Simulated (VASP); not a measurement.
Computed with PBEsol GGA, VASP's PBE PAW potentials (set 64) (plane waves; VASP).

VASP input:

**INCAR**
```
SYSTEM = P
PREC = Accurate; ENCUT = 400; LREAL = F
LASPH = T; ICHARG = 11
EDIFF = 1E-7; NELM = 100; ALGO = Normal
ISMEAR = 0; SIGMA = 0.05
GGA = PS
LWAVE = F; LCHARG = F; LORBIT = 11
```

File POSCAR:
```
P
1
    0.0000000000     1.9112772732     1.9112772732
    1.9112772732    -0.0000000000     1.9112772732
    1.9112772732     1.9112772732     0.0000000000
P
1
Direct
  0.0000000000   0.0000000000   0.0000000000
```

**KPOINTS**
```
k-points along high-symmetry lines
15
Line-mode
Reciprocal
  0.000000   0.000000   0.000000 ! GAMMA
  0.500000   0.000000   0.500000 ! X

  0.500000   0.000000   0.500000 ! X
  0.625000   0.250000   0.625000 ! U

  0.375000   0.375000   0.750000 ! K
  0.000000   0.000000   0.000000 ! GAMMA

  0.000000   0.000000   0.000000 ! GAMMA
  0.500000   0.500000   0.500000 ! L

  0.500000   0.500000   0.500000 ! L
  0.500000   0.250000   0.750000 ! W

  0.500000   0.250000   0.750000 ! W
  0.500000   0.000000   0.500000 ! X
```

POTCAR, in this order: P (PBE.64 set). Program: vasp_std. Read from the step before: CHGCAR.

The resulting files:

### OSZICAR
```
       N       E                     dE             d eps       ncg     rms          rms(c)
DAV:   1    -0.854840821191E-02   -0.85484E-02   -0.17778E+03  1158   0.472E+02
DAV:   2    -0.519612041649E+01   -0.51876E+01   -0.47846E+01  1518   0.549E+01
DAV:   3    -0.527293617170E+01   -0.76816E-01   -0.74017E-01  1254   0.681E+00
DAV:   4    -0.527311694349E+01   -0.18077E-03   -0.18045E-03  1542   0.330E-01
DAV:   5    -0.527311759253E+01   -0.64904E-06   -0.64730E-06  1242   0.143E-02
DAV:   6    -0.527311759540E+01   -0.28661E-08   -0.42989E-08  1470   0.103E-03
   1 F= -.52731176E+01 E0= -.52717110E+01  d E =-.281318E-02
```

File OUTCAR:
```
 val. band max:       10.9816761033   @ k =   0.5000   0.0179   0.5179

 cond. band min:      11.0563094743   @ k =   0.5000   0.0000   0.5000



 k-point     1 :       0.0000    0.0000    0.0000
  band No.  band energies     occupation
      1      -6.4427      2.00000
      2      17.5121      0.00000
      3      17.5121      0.00000
      4      17.5121      0.00000
      5      21.8724      0.00000
      6      21.8724      0.00000

 k-point     2 :       0.0357    0.0000    0.0357
  band No.  band energies     occupation
      1      -6.3935      2.00000
      2      17.2606      0.00000
      3      17.2606      0.00000
      4      17.3816      0.00000
      5      21.6102      0.00000
      6      22.1817      0.00000

 k-point     3 :       0.0714    0.0000    0.0714
  band No.  band energies     occupation
      1      -6.2462      2.00000
      2      16.6572      0.00000
      3      16.6572      0.00000
      4      17.0070      0.00000
      5      20.9581      0.00000
      6      22.9568      0.00000

 k-point     4 :       0.1071    0.0000    0.1071
  band No.  band energies     occupation
      1      -6.0009      2.00000
      2      15.9170      0.00000
      3      15.9170      0.00000
      4      16.4268      0.00000
      5      20.1323      0.00000
      6      23.9777      0.00000

 k-point     5 :       0.1429    0.0000    0.1429
  band No.  band energies     occupation
      1      -5.6580      2.00000
      2      15.1545      0.00000
      3      15.1545      0.00000
      4      15.6786      0.00000
      5      19.2667      0.00000
      6      23.3486      0.00000

 k-point     6 :       0.1786    0.0000    0.1786
  band No.  band energies     occupation
      1      -5.2180      2.00000
      2      14.4208      0.00000
      3      14.4208      0.00000
      4      14.7838      0.00000
      5      18.4271      0.00000
      6      21.7108      0.00000

...
```

The density is held fixed in this step, so its total energy and stress have no physical meaning. With five valence electrons per cell and no spin polarization, this crystal is a metal: the "val. band max" and "cond. band min" lines only give the highest filled and lowest empty levels among the sampled k-points, not the edges of a gap. The occupations, too, are set from the points on the path alone, not from a full mesh.

The structure was generated: P was put into the fcc type (Fm-3m), which need not be its known phase. It was relaxed first.
